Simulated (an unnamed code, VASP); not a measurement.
## TiTe2: VASP beside the unnamed code

Wanted: the spread between two codes on one cell, functional and k mesh. The cell is invented: As first built, before any earlier steps moved the atoms: it takes the TiS2 structure with some of its atoms replaced by other elements, volume scaled by an estimate. It may not be a known or stable phase. The cell is a member of a volume series, scaled by 0.94 from a relaxed one, so a pressure remains.

Main program and level: unnamed code; plane waves, with VASP 6.6.1 beside it; single point at PBEsol.

## 1. Set-up

Symmetry: P-3m1, No. 164, trigonal system. Conventional cell: a = 3.628 Å, b = 3.628 Å, c = 6.259 Å, α = 90.00°, β = 90.00°, γ = 120.00°. Nearest to Te lie 3 Ti at 2.69 Å. Nearest to Ti lie 6 Te at 2.69 Å. As first built, before any earlier steps moved the atoms: sites of the TiS2 structure (space group 164) filled with other elements, volume scaled by an estimate. Farther neighbours and most contacts between anions are not listed.

## 2. VASP: single point, PBEsol

With cell and atoms fixed, the geometry can't cause a difference; cores, projectors, grids and the points listed under the comparison can.

Lines of VASP's logs that name or quote its potential files are left out.

File INCAR:

```
SYSTEM = TiTe2
PREC = Accurate
ENCUT = 400
EDIFF = 1E-06
NELM = 100
ISMEAR = -1
SIGMA = 0.05
LREAL = .FALSE.
ALGO = Normal
GGA = PS
NBANDS = 18
LORBIT = 11
LWAVE = .FALSE.
LCHARG = .FALSE.
ISIF = 2
```

File POSCAR:

```
TiTe2
1.0
    3.6281704025      0.0000000099      0.0000000000
   -1.8140856744      3.1420881467      0.0000000000
    0.0000000000      0.0000000000      6.2585845482
Te Ti
2 1
Direct
    0.3333333300      0.6666666700      0.2687746191
    0.6666666700      0.3333333300      0.7312253809
    0.0000000000      0.0000000000      0.0000000000
```

File KPOINTS:

```
Automatic mesh
0
Gamma
8 8 4
0 0 0
```

PAW data sets: Te and Ti_sv (PBE family, release 64).

Command:

```
$ mpirun -np 1 vasp_std
```

Numbers of over 12 decimals in the logs are rounded to 6 here.

What it wrote:

```text
[banner, memory and clock lines left out]
running    1 mpi-ranks, on    1 nodes
 distrk:  each k-point on    1 cores,    1 groups
 distr:  one band on    1 cores,    1 groups

 POSCAR found type information on POSCAR TeTi
 POSCAR found :  2 types and       3 ions
|                                                                             |
|               ----> ADVICE to this user running VASP <----                  |
|                                                                             |
|     You enforced a specific xc type in the INCAR file but a different       |
|     [... a line on the potential file left out ...]
|     I HOPE YOU KNOW WHAT YOU ARE DOING!                                     |
|                                                                             |

 LDA part: xc-table for (Slater+PW92), standard interpolation
 POSCAR, INCAR and KPOINTS ok, starting setup
 FFT: planning ... GRIDC
 FFT: planning ... GRID_SOFT
 FFT: planning ... GRID
 WAVECAR not read
 entering main loop
       N       E                     dE             d eps       ncg     rms          rms(c)
DAV:   1     0.156540784343E+03    0.15654E+03   -0.94597E+03  1260   0.105E+03
DAV:   2    -0.586415178164E+01   -0.16240E+03   -0.15909E+03  1370   0.285E+02
DAV:   3    -0.188850712896E+02   -0.13021E+02   -0.12778E+02  1940   0.783E+01
DAV:   4    -0.192839992961E+02   -0.39893E+00   -0.39798E+00  1572   0.126E+01
DAV:   5    -0.192990273172E+02   -0.15028E-01   -0.15024E-01  1944   0.235E+00    0.133E+01
DAV:   6    -0.188784449463E+02    0.42058E+00   -0.26520E+01  1490   0.368E+01    0.106E+01
DAV:   7    -0.176512905274E+02    0.12272E+01   -0.16959E+01  1572   0.270E+01    0.495E+00
DAV:   8    -0.174713277640E+02    0.17996E+00   -0.10943E+00  1478   0.818E+00    0.158E+00
DAV:   9    -0.174764818887E+02   -0.51541E-02   -0.75995E-02  1708   0.178E+00    0.107E+00
DAV:  10    -0.174728428039E+02    0.36391E-02   -0.65733E-02  1486   0.210E+00    0.483E-01
DAV:  11    -0.174722307781E+02    0.61203E-03   -0.14022E-02  1472   0.937E-01    0.267E-01
DAV:  12    -0.174719208111E+02    0.30997E-03   -0.28074E-03  1482   0.390E-01    0.972E-02
DAV:  13    -0.174719025227E+02    0.18288E-04   -0.89976E-05  1476   0.796E-02    0.224E-02
DAV:  14    -0.174719014516E+02    0.10711E-05   -0.51258E-06  1496   0.164E-02    0.120E-02
DAV:  15    -0.174719001463E+02    0.13052E-05   -0.32271E-06  1102   0.148E-02    0.342E-03
DAV:  16    -0.174719000829E+02    0.63486E-07   -0.20497E-07   738   0.332E-03
   1 F= -.17471900E+02 E0= -.17466152E+02  d E =-.114965E-01
```

OUTCAR, selected parts (step 2):

```text
ion  position               nearest neighbor table
   1  0.333  0.667  0.269-   3 2.69   3 2.69   3 2.69   2 3.57   2 3.57   2 3.57
   2  0.667  0.333  0.731-   3 2.69   3 2.69   3 2.69   1 3.57   1 3.57   1 3.57
   3  0.000  0.000  0.000-   2 2.69   1 2.69   2 2.69   1 2.69   2 2.69   1 2.69

  LATTYP: Found a hexagonal cell.
 ALAT       =     3.6281704025
 C/A-ratio  =     1.7249974102

 Subroutine GETGRP returns: Found 12 space group operations
 (whereof 12 operations were pure point group operations)

The static configuration has the point symmetry D_3d.

 Found     35 irreducible k-points:

   k-points           NKPTS =     35   k-points in BZ     NKDIM =     35   number of bands    NBANDS=     18

   dimension x,y,z NGX =    24 NGY =   24 NGZ =   42
   dimension x,y,z NGXF=    48 NGYF=   48 NGZF=   84

   ENCUT  =  400.0 eV  29.40 Ry    5.42 a.u.   5.92  5.92 10.21*2*pi/ulx,y,z

   NELECT =      24.0000    total number of electrons

 k-points in reciprocal lattice and weights: Automatic mesh
   0.00000000  0.00000000  0.00000000       0.004
   0.12500000  0.00000000  0.00000000       0.023
   0.25000000  0.00000000  0.00000000       0.023
   0.37500000  0.00000000  0.00000000       0.023
   0.50000000  0.00000000  0.00000000       0.012
   0.12500000  0.12500000  0.00000000       0.023
   0.25000000  0.12500000  0.00000000       0.047
   0.37500000  0.12500000  0.00000000       0.047
   0.25000000  0.25000000  0.00000000       0.023
[...]
0.25000000  0.25000000  0.50000000       0.023
   0.37500000  0.25000000  0.50000000       0.023

 average (electrostatic) potential at core
       1 -85.8766       2 -85.8766       3 -72.7925

 E-fermi :   8.1541

 k-point     1 :       0.0000    0.0000    0.0000
  band No.  band energies     occupation
    ...
      5      -4.9609      2.00000
      6      -3.0658      2.00000
      7       2.2240      2.00000
      8       6.4516      2.00000
      9       6.4516      2.00000
     10       8.3897      0.01782
     11       8.6197      0.00018
     12       8.6197      0.00018
     13       9.0443      0.00000
     14       9.6380      0.00000
    ...

 k-point     2 :       0.1250    0.0000    0.0000
  band No.  band energies     occupation
    ...
      7       2.4628      2.00000
      8       5.9516      2.00000
      9       6.4804      2.00000
     10       7.5729      1.99998
     11       8.1760      0.78473
     12       8.3947      0.01612
     13       8.7760      0.00001
     14       9.3930      0.00000
     15       9.7297      0.00000
     16      11.2747      0.00000
    ...

 k-point     3 :       0.2500    0.0000    0.0000
  band No.  band energies     occupation
    ...
      8       4.7873      2.00000
      9       5.6740      2.00000
     10       6.4992      2.00000
     11       7.5216      1.99999
     12       7.5715      1.99998
     13       8.3258      0.06252
     14       9.5080      0.00000
     15       9.6182      0.00000
     16      11.5932      0.00000
     17      11.8132      0.00000
    ...

  Total        2.1579919      2.1579925      2.4006765     -0.0000003     -0.0000000      0.0000000
  in kB       48.4594215     48.4594342     53.9090971     -0.0000072     -0.0000000      0.0000000
  external PRESSURE =      50.2759843 kB  Pullay stress =       0.0000000 kB

  energy-cutoff  :      400.00
  volume of cell :       71.35
      direct lattice vectors                 reciprocal lattice vectors
     3.628170402  0.000000010  0.000000000     0.275621012  0.159129886  0.000000000
    -1.814085674  3.142088147  0.000000000    -0.000000001  0.318259690  0.000000000
     0.000000000  0.000000000  6.258584548     0.000000000  0.000000000  0.159780537

 POSITION                                       TOTAL-FORCE (eV/Angst)
 -----------------------------------------------------------------------------------
     -0.00000      2.09473      1.68215        -0.000000      0.000000      0.570602
      1.81409      1.04736      4.57644         0.000000     -0.000000     -0.570602
      0.00000      0.00000      0.00000        -0.000000      0.000000      0.000000
 -----------------------------------------------------------------------------------
    total drift:                                0.000000     -0.000000      0.000000

  FREE ENERGIE OF THE ION-ELECTRON SYSTEM (eV)
  ---------------------------------------------------
  free  energy   TOTEN  =       -17.4719000829 eV

  energy  without entropy=      -17.4604035794  energy(sigma->0) =      -17.46615183

 total charge
# of ion       s       p       d       tot
------------------------------------------
    1        1.385   2.018   0.052   3.454
    2        1.385   2.018   0.052   3.454
    3        2.177   6.148   1.977  10.302
--------------------------------------------------
tot          4.946  10.184   2.081  17.211

[... 3 further parts left out ...]
```

This run has no spin polarisation, although Ti can carry a moment.

## 3. The unnamed code: single point, PBEsol

The unnamed code runs on its default PAW (the set named soft_2) files.

The same cell, functional, mesh and smearing now go to the unnamed code, which takes its cutoff from its data sets.

File input.yaml:

```yaml
crystal:
  lattice:
    - [3.6281704025, 9.9e-09, 0.0]
    - [-1.8140856744, 3.1420881467, 0.0]
    - [0.0, 0.0, 6.2585845482]
  atoms:
    - { symbol: Te, position: [0.33333333, 0.66666667, 0.2687746191] }
    - { symbol: Te, position: [0.66666667, 0.33333333, 0.7312253809] }
    - { symbol: Ti, position: [0.0, 0.0, 0.0] }
hamiltonian:
  xc: pbesol
  pseudopotentials: { kind: paw }
kpoints:
  mp_grid: { grid: [8, 8, 4] }
scf:
  occupations: { method: fermi_dirac, width: 0.05 }
  n_extra_bands: 4
output:
  forces: true
  stress: true
  eigenvalues: true
  write_density: true
  write_potential: true
  elf: true
  volumetric_format: npy
```

Command:

```
$ dft run input.yaml --threads 2 --pin off --max-ram 4608MiB --backend cpu --events-out ev --progress --plain --runs-dir out
```

What it wrote:

```text
Warning: the atoms were moved onto the symmetric positions of the space group found under crystal.symmetry.tolerance 1.0e-5 (fractional; no operation is sought that the atoms, as they stand in a round, miss by more than twice it, and no atom is moved by as much as it), and the run uses the moved positions. Before a round's move an operation carried an atom to 3.63e-8 Å from where it should land, the largest such dist [...]
scf.n_extra_bands = 4 over 22 filled bands (N_el = 44.0): the run solves 26 bands
Engine: dft, x86_64-unknown-linux-gnu
Pseudopotentials: kind: paw
Pseudopotential: Te, paw, valence charge 16, recommended cutoff 420 eV (normal), Te.paw
Pseudopotential: Ti, paw, valence charge 12, recommended cutoff 420 eV (normal), Ti.paw
Functional definition: PBEsol
  exchange = pbesol_x
  correlation = pbesol_c
Crystal: 3 atoms, lattice volume = 71.348 Å³
Basis set: ecut = 420 eV, 1377 PW (Γ), exchange–correlation on 50×50×90 points (8 copies of the dense FFT grid, shifted against one another)
Bands: 26, of which v1, the nominal top of the filled ones, is band 22 counted from 1 (21 counted from 0)
Symmetry: 12 space group operations
Space group: P-3m1 (ITA 164), of the structure as read, at distance tolerance 4.1e-5 Å
k-points: 35 of 256
Non-local potential: Te, projectors of the file, l = 0: 2, l = 1: 2, l = 2: 2, l = 3: 2
Non-local potential: Ti, projectors of the file, l = 0: 3, l = 1: 2, l = 2: 3, l = 3: 1
PAW form: soft (Blöchl's): semilocal exchange-correlation on the pseudo side does not see the compensation charge
PAW frozen core: Te, regenerated for the run's functional, and the local potential with it (the file was generated under x = pbe(κ = 0.804, μ = 0.219515), c = pbe(β = 0.066725))
PAW frozen core: Ti, regenerated for the run's functional, and the local potential with it (the file was generated under x = pbe(κ = 0.804, μ = 0.219515), c = pbe(β = 0.066725))
PAW one-centre angular grid: Te, 590 points (default); XC on 64 Gauss nodes
PAW one-centre angular grid: Ti, 590 points (default); XC on 64 Gauss nodes
Initial density: superposition of atomic densities (neutral atoms: chi_scale 0, normalization atom), corrected by the library's trained network
Initial wavefunctions: pseudopotential atomic-orbital guess
Functional: x = pbesol(κ = 0.804, μ = 0.123457), c = pbesol(β = 0.046)
SCF iter   1: F=—  HF=-16279.028588 eV  |F-HF|=—  |Δ(HF+E_count)|=         —  Δρ=6.78e-3  dr2=4.82e-2  ethr=1.77e-3  ⟨swp⟩=5.9  Hψ=4023  notcnv=0
preconditioner: auto → Kerker (q_TF=auto, 2.517 Å⁻¹)  [metal: Δε(μ)=0.042 eV  Ē_g=6.528 eV  σ=0.050 eV  W_gap=0.21  n_scr=22 (ndim 8)  ℏωp=17.6 eV  f_vac=0.005  D(μ)=1.29/eV (n_scr^D=2)]
SCF iter   2: F=—  HF=-16279.021846 eV  |F-HF|=—  |Δ(HF+E_count)|=   6.74e-3  Δρ=3.08e-3  dr2=1.02e-2  ethr=1.10e-4  ⟨swp⟩=2.0  Hψ=1318  notcnv=0
SCF iter   3: F=—  HF=-16279.020477 eV  |F-HF|=—  |Δ(HF+E_count)|=   1.37e-3  Δρ=4.05e-4  dr2=1.41e-4  ethr=2.31e-5  ⟨swp⟩=2.1  Hψ=1181  notcnv=0
SCF iter   4: F=—  HF=-16279.020478 eV  |F-HF|=—  |Δ(HF+E_count)|=   9.99e-7  Δρ=1.86e-4  dr2=3.56e-5  ethr=3.21e-7  ⟨swp⟩=2.0  Hψ=1642  notcnv=0
SCF iter   5: F=—  HF=-16279.020454 eV  |F-HF|=—  |Δ(HF+E_count)|=   2.33e-5  Δρ=6.85e-5  dr2=4.93e-6  ethr=8.08e-8  ⟨swp⟩=2.3  Hψ=1336  notcnv=0
SCF iter   6: F=—  HF=-16279.020454 eV  |F-HF|=—  |Δ(HF+E_count)|=   7.23e-8  Δρ=1.56e-5  dr2=3.11e-7  ethr=1.12e-8  ⟨swp⟩=3.0  Hψ=1571  notcnv=0
SCF iter   7: F=-16279.020454 eV  HF=-16279.020454 eV  |F-HF|=6.52e-9  |Δ(HF+E_count)|=   3.59e-8  Δρ=3.56e-6  dr2=2.37e-8  ethr=2.27e-10  ⟨swp⟩=9.3  Hψ=5955  notcnv=0
SCF 1 converged in 7 iterations: F = -16279.020454 eV  dr2 = 2.37e-8
  greatest PAW one-centre occupation: 0.999 electrons in one spin orbital (limit 2), on the Ti atom at site 2 (counted from 0), in its partial waves of l = 0
SCF converged after 7 iterations
Free energy (F): -16279.020454 eV
Harris-Foulkes:  -16279.020454 eV  (|F-HF|=6.52e-9)
Internal energy: -16279.009071 eV  (E = F + TS)
E sigma→0 (E₀):  -16279.014763 eV
Entropy (-TS):   -0.011383 eV (-3.794 meV/atom)
Fermi energy:    12.029904 eV
--- Per-component energies (eV) ---
  E_band       = -593.553605
  E_kinetic    = 639.380786
  E_local      = -3107.715056  (includes V_loc(G=0)·N_el)
  E_nonlocal   = -605.411200
  E_hartree    = 1873.185561
  E_xc         = -346.514313
  E_vxc        = -333.956669  (∫ρ·V_xc dr)
  E_paw        = -10192.828145  (= ΣΔE_a)
  E_vpaw       = -932.225515  (= ΣTr[D̂ρ^β])
  E_aug_tail   = -0.000296  (compensation charges beyond the density's cutoff)
  E_ewald      = -4539.995422
  E_core_change = 0.889015  (= ΣΔE_core)
  E_smearing   = -0.011383  (= −TS)
  E_closure    = 0.000000  (closes the sum)
  Σ components = -16279.020454   (vs F -16279.020454, Δ=0.00e0)
--- Forces (eV/Å), atoms counted from 1 ---
  atom   1  Te    -0.00000000    -0.00000000     0.54653425
  atom   2  Te     0.00000000     0.00000000    -0.54653425
  atom   3  Ti    -0.00000000    -0.00000000     0.00000000
  max |Σ_I F_I| component: 1.16e-18 eV/Å
--- Stress (GPa, compression-positive) ---
        4.925239      -0.000000      -0.000000
        0.000000       4.925239      -0.000000
       -0.000000      -0.000000       5.471172
  P = ⅓ Tr σ = 5.1072 GPa (51.072 kbar)
--- Band table (eV; the first three rows and the last of 35) ---
  k-point 0: bands = [... 18 lower, 10.3311, 12.2698, 12.5025, 12.5025, 12.9069, 13.5053, 13.5053, 15.4814]
  k-point 1: bands = [... 18 lower, 10.3775, 10.8811, 12.4938, 12.4938, 13.2113, 13.2620, 13.2620, 15.8047]
  k-point 2: bands = [... 18 lower, 10.4273, 10.4273, 12.4861, 12.4861, 13.0538, 13.0538, 13.2970, 16.1076]
  k-point 34: bands = [... 18 lower, 8.5102, 8.5748, 10.0933, 10.4340, 12.7655, 13.2608, 13.4322, 15.0264]
```

Elapsed: 1.4 s, on 2 threads of AMD EPYC 9R14 (Zen 4), shared host; peak memory 0.45 GiB; 2.6 s of CPU time.

The column dr2 measures how far the density is from self-consistency, as an energy; F and HF (Harris–Foulkes) agree once it is small.

The run ends at a pressure of 5.11 GPa, with forces up to 0.55 eV/Å.

## 4. Side by side

Known differences besides the PAW data sets themselves: the data sets hold 44 valence electrons in the unnamed code (default PAW (the set named soft_2) files) and 24 in VASP; the cutoff is 420 eV in the unnamed code and 400 eV in VASP; the unnamed code makes its cores anew for this functional, VASP keeps those of its PBE data sets; VASP leaves aspherical gradient terms in its spheres out (LASPH is not set), the unnamed code keeps them. Total energies have different zeros and are not compared.

Compared:

| quantity | unnamed code | VASP | difference |
| --- | --- | --- | --- |
| pressure (GPa) | 5.11 | 5.03 | +0.08 |

Forces (eV/Å; atoms numbered as in POSCAR):

```csv
atom,"unnamed code x, y, z","VASP x, y, z"
Te1,"0.000, 0.000, 0.547","0.000, 0.000, 0.571"
Te2,"0.000, 0.000, -0.547","0.000, 0.000, -0.571"
Ti3,"0.000, 0.000, 0.000","0.000, 0.000, 0.000"
```

The forces differ by 11 meV/Å r.m.s., which is 4.2 % of the r.m.s. force of 0.27 eV/Å (both taken over all components). The unnamed code's pressure holds a Pulay correction of 0.03 GPa; VASP's holds none.

## 5. VASP: single point, PBEsol

With cell and atoms fixed, the geometry can't cause a difference; cores, projectors, grids and the points listed under the comparison can. The cell compared in this pair holds 72.87 Å³, against 71.35 Å³ for the pair before.

INCAR is that of step 2.

File POSCAR:

```
TiTe2
1.0
    3.6537217401      0.0000000100      0.0000000000
   -1.8268613465      3.1642162571      0.0000000000
    0.0000000000      0.0000000000      6.3026605395
Te Ti
2 1
Direct
    0.3333333300      0.6666666700      0.2687746191
    0.6666666700      0.3333333300      0.7312253809
    0.0000000000      0.0000000000      0.0000000000
```

KPOINTS is that of step 2.

Command:

```
$ mpirun -np 1 vasp_std
```

What it wrote:

```text
[banner, memory and clock lines left out]
running    1 mpi-ranks, on    1 nodes
[...]
[... a notice as in an earlier step ...]

 LDA part: xc-table for (Slater+PW92), standard interpolation
 POSCAR, INCAR and KPOINTS ok, starting setup
[...]
entering main loop
       N       E                     dE             d eps       ncg     rms          rms(c)
DAV:   1     0.162106199764E+03    0.16211E+03   -0.94804E+03  1260   0.104E+03
DAV:   2    -0.559203817269E+01   -0.16770E+03   -0.16432E+03  1410   0.288E+02
DAV:   3    -0.189827945135E+02   -0.13391E+02   -0.12878E+02  1870   0.785E+01
DAV:   4    -0.194292738399E+02   -0.44648E+00   -0.44532E+00  1602   0.134E+01
[...]
DAV:  14    -0.175122236871E+02    0.10383E-05   -0.77254E-06  1546   0.200E-02    0.142E-02
DAV:  15    -0.175122220196E+02    0.16675E-05   -0.36438E-06  1142   0.155E-02    0.538E-03
DAV:  16    -0.175122218126E+02    0.20703E-06   -0.55703E-07   736   0.516E-03
   1 F= -.17512222E+02 E0= -.17506446E+02  d E =-.115525E-01
```

From OUTCAR (step 5):

```text
  Total        1.3893434      1.3893437      1.5492469     -0.0000002      0.0000000      0.0000000
  in kB       30.5488337     30.5488417     34.0647877     -0.0000045      0.0000000      0.0000000
  external PRESSURE =      31.7208210 kB  Pullay stress =       0.0000000 kB

 POSITION                                       TOTAL-FORCE (eV/Angst)
 -----------------------------------------------------------------------------------
     -0.00000      2.10948      1.69400         0.000000      0.000000      0.368823
      1.82686      1.05474      4.60867         0.000000     -0.000000     -0.368823
      0.00000      0.00000      0.00000        -0.000000     -0.000000      0.000000
 -----------------------------------------------------------------------------------
    total drift:                                0.000000     -0.000000      0.000000

  FREE ENERGIE OF THE ION-ELECTRON SYSTEM (eV)
  ---------------------------------------------------
  free  energy   TOTEN  =       -17.5122218126 eV

  energy  without entropy=      -17.5006692657  energy(sigma->0) =      -17.50644554

[... 1 part as in an earlier step ...]

[... 2 further parts left out ...]
[key lines of the parts left out:]
E-fermi :   7.8795
```

The run ends at a pressure of 3.17 GPa, with forces up to 0.37 eV/Å.

(Part 1 of 2 ends here.)

[Lines on the potential files, build, host, timing and source positions are cut from VASP's logs without a mark.]

[Logs are printed without paths, hosts, clocks, repeated set-up lines and the standing remarks that a program may print on its own settings, such as how far it seeks lower states.]

[Hosts, paths, dates, database ids (printed as entryN), source tags and the programs' standing remarks are cut or masked in the printed files.]
